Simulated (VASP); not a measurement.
VASP runs on ZnSiP2 (space group I-42d) share one base input (PBE GGA, plane waves, VASP's PBE PAW potentials (set 64)) and change the settings named in each case.

**POSCAR**
```
ZnSiP2
1
   -2.7000000000     2.7000000000     5.2200000000
    2.7000000000    -2.7000000000     5.2200000000
    2.7000000000     2.7000000000    -5.2200000000
Zn Si P
2 2 4
Direct
  0.0000000000   0.0000000000   0.0000000000
  0.7500000000   0.2500000000   0.5000000000
  0.5000000000   0.5000000000   0.0000000000
  0.2500000000   0.7500000000   0.5000000000
  0.8750000000   0.8560000000   0.4810000000
  0.1440000000   0.6250000000   0.0190000000
  0.3750000000   0.3940000000   0.5190000000
  0.6060000000   0.1250000000   0.9810000000
```

File KPOINTS:
```
Automatic mesh
0
Gamma
6 6 6
0 0 0
```

INCAR:
```
SYSTEM = ZnSiP2
PREC = Accurate
ENCUT = 300
EDIFF = 1E-6
NELM = 100
ALGO = Normal
LREAL = .FALSE.
LASPH = .TRUE.
ISMEAR = 0
SIGMA = 0.05
GGA = PE
LMAXMIX = 4
LWAVE = .FALSE.
LCHARG = .FALSE.
ISIF = 2
```

POTCAR, in this order: Zn Si P (PBE.64 set). Program: vasp_std.

| change | E (eV/atom) | P (GPa) | gap on the mesh (eV) |
|---|---|---|---|
| base run | -4.6464 | 1.36 | 1.30 |
| KPOINTS 5×5×5 Γ-centred mesh shifted by (0.5, 0.5, 0.5) | (withheld) | (withheld) | (withheld) |
| KPOINTS 5×5×5 Γ-centred mesh | -4.6462 | 1.35 | 1.30 |
| SIGMA = 0.3 | -4.6464 | 1.36 | 1.30 |
| NBANDS = 58 | -4.6464 | 1.37 | 1.30 |

Question: Some entries are withheld; supply them.

Answer: 
- KPOINTS 5×5×5 Γ-centred mesh shifted by (0.5, 0.5, 0.5), E (eV/atom): -4.6464
- KPOINTS 5×5×5 Γ-centred mesh shifted by (0.5, 0.5, 0.5), P (GPa): 1.36
- KPOINTS 5×5×5 Γ-centred mesh shifted by (0.5, 0.5, 0.5), gap on the mesh (eV): 1.52

Energies of different potentials or functionals have different zeros.

The structure is a typed ZnSiP2 crystal. The cell was not relaxed at this level.
